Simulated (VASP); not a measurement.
Crystal: Nb2SnSe.

```
Nb Sn Se
1.0
     4.74814    0.00000    0.00000
    -2.37407    4.11201    0.00000
     0.00000    0.00000    9.03090
Nb Sn Se
4 2 2
Direct
  0.66667 0.33333 0.41379
  0.33333 0.66667 0.91379
  0.66667 0.33333 0.08621
  0.33333 0.66667 0.58621
  0.00000 0.00000 0.75000
  0.00000 0.00000 0.25000
  0.33333 0.66667 0.25000
  0.66667 0.33333 0.75000
```

The cell was built by a generator and needn't be a form met in nature.

- Program: VASP 6.6.1
- Task: relaxation of cell and atoms
- Functional: PBE
- Potentials or basis: VASP PAW PBE potentials, release 64 (Nb_sv, Sn_d, Se)
- Cutoff: 520 eV
- k mesh: 4 × 4 × 2
- Occupations: gaussian, width 0.15 eV
- Spin: no spin polarisation

At the start: pressure -5.9 GPa; volume 22.04 Å³/atom.

Problem. How do energy, volume and symmetry change on relaxing?

Solution. Over 9 steps the energy falls by 314.1 meV/atom and the volume is 20.10 Å³/atom (-8.8 %); space group P6_3/mmc (No. 194, to 0.05 Å).

The path:
```csv
step,energy change (eV),largest force (eV/Å),pressure (GPa),volume (Å³)
1,0.0000,0.7342,-5.87,176.32
2,-2.0360,1.5607,5.59,155.24
3,-2.0931,1.6251,4.70,155.99
4,-2.3149,0.4707,-0.28,164.18
5,-2.4528,0.5235,0.88,161.26
6,-2.4563,0.3960,0.70,161.59
7,-2.4994,0.1676,-1.40,163.58
8,-2.5026,0.1952,-1.14,163.31
9,-2.5129,0.0614,0.41,160.78
```

Final structure:
```
CELL_PARAMETERS angstrom
4.87179 0.00000 0.00000
-2.43590 4.21910 0.00000
0.00000 0.00000 7.82231
ATOMIC_POSITIONS crystal
Nb 0.66667 0.33333 0.42883
Nb 0.33333 0.66667 0.92883
Nb 0.66667 0.33333 0.07117
Nb 0.33333 0.66667 0.57117
Sn 0.00000 0.00000 0.75000
Sn 0.00000 0.00000 0.25000
Se 0.33333 0.66667 0.25000
Se 0.66667 0.33333 0.75000
```

Caveat: the k mesh is coarse (spacing up to 0.38 Å⁻¹), so the values aren't converged; the relaxation stopped at a loose force limit of 0.08 eV/Å, so its end isn't a converged minimum.

Timing: the PBE cell relaxation behind this (8 atoms in its input) took 7 min of wall time on one MPI rank of Intel Xeon 6975P-C (Granite Rapids). Command: `mpirun -np 1 vasp_std > vasp.out`. The host was shared, so the time is rough.
